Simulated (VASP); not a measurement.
Method: PW91 GGA, VASP's PBE PAW potentials (set 64) (plane waves; VASP).

VASP input:

KPOINTS:
```
kpoints
0
gamma
6 6 3
```

### INCAR
```
ALGO = Normal
EDIFF = 1E-6
EDIFFG = -0.02
ENCUT = 520
GGA = 91
IBRION = 2
ISIF = 3
ISMEAR = 0
LASPH = T
LCHARG = F
LMAXMIX = 4
LREAL = F
LWAVE = F
NELM = 100
NSW = 60
PREC = Accurate
SIGMA = 0.05
SYSTEM = SnS2
```

POSCAR:
```
SnS2
1
    1.8517079739    -3.2072525790     0.0000000000
    1.8517079739     3.2072525790    -0.0000000000
   -0.0000000000     0.0000000000     6.7357286040
Sn S
1 2
Direct
  0.0000000000   0.0000000000   0.0000000000
  0.3333330000   0.6666670000   0.2193004981
  0.6666670000   0.3333330000   0.7806995019
```

POTCAR, in this order: Sn_d S (PBE.64 set). Program: vasp_std.

The run wrote:

File OSZICAR:
```
       N       E                     dE             d eps       ncg     rms          rms(c)
DAV:   1     0.199465666336E+03    0.19947E+03   -0.12696E+04   579   0.174E+03
DAV:   2     0.783015080554E+01   -0.19164E+03   -0.18832E+03   651   0.381E+02
DAV:   3    -0.130775947369E+02   -0.20908E+02   -0.20086E+02   714   0.122E+02
DAV:   4    -0.138084132222E+02   -0.73082E+00   -0.73012E+00   778   0.237E+01
DAV:   5    -0.138261230180E+02   -0.17710E-01   -0.17708E-01   881   0.371E+00    0.798E+00
DAV:   6    -0.132916295703E+02    0.53449E+00   -0.13698E+00   860   0.132E+01    0.590E+00
DAV:   7    -0.132683885025E+02    0.23241E-01   -0.30180E-01   754   0.387E+00    0.204E+00
DAV:   8    -0.132677741001E+02    0.61440E-03   -0.28093E-02   765   0.175E+00    0.640E-01
DAV:   9    -0.132682299342E+02   -0.45583E-03   -0.25697E-03   753   0.440E-01    0.140E-01
DAV:  10    -0.132682290976E+02    0.83659E-06   -0.33261E-04   840   0.145E-01    0.807E-02
DAV:  11    -0.132682882409E+02   -0.59143E-04   -0.91685E-05   669   0.630E-02    0.234E-02
DAV:  12    -0.132682876792E+02    0.56167E-06   -0.39595E-06   805   0.170E-02
   1 F= -.13268288E+02 E0= -.13268288E+02  d E =-.132683E+02
```

OUTCAR:
```
------------------------ aborting loop because EDIFF is reached ----------------------------------------
  FORCE on cell =-STRESS in cart. coord.  units (eV):
  Direction    XX          YY          ZZ          XY          YZ          ZX
  --------------------------------------------------------------------------------------
  Total        0.0471946      0.0471946      0.0529188      0.0000000     -0.0000000      0.0000000
  in kB        0.9451111      0.9451113      1.0597419      0.0000000     -0.0000000      0.0000000
  external PRESSURE =       0.9833215 kB  Pullay stress =       0.0000000 kB
  volume of cell :       80.01
      direct lattice vectors                 reciprocal lattice vectors
     1.851707974 -3.207252579  0.000000000     0.270020979 -0.155896671  0.000000000
     1.851707974  3.207252579  0.000000000     0.270020979  0.155896671  0.000000000
     0.000000000  0.000000000  6.735728604     0.000000000  0.000000000  0.148462039
  FREE ENERGIE OF THE ION-ELECTRON SYSTEM (eV)
  ---------------------------------------------------
  free  energy   TOTEN  =       -13.2682876792 eV

  energy  without entropy=      -13.2682876792  energy(sigma->0) =      -13.26828768

 reached required accuracy - stopping structural energy minimisation
```
(Selected blocks of OUTCAR.)

Without a dispersion term in the relaxation, distances and binding between the weakly bound layers, chains or molecules are unreliable, and so is what depends on them.

The compound is SnS2 in the 1T layered structure. It was relaxed first, which changed the volume by +18 %. The start is the result of an earlier pass.
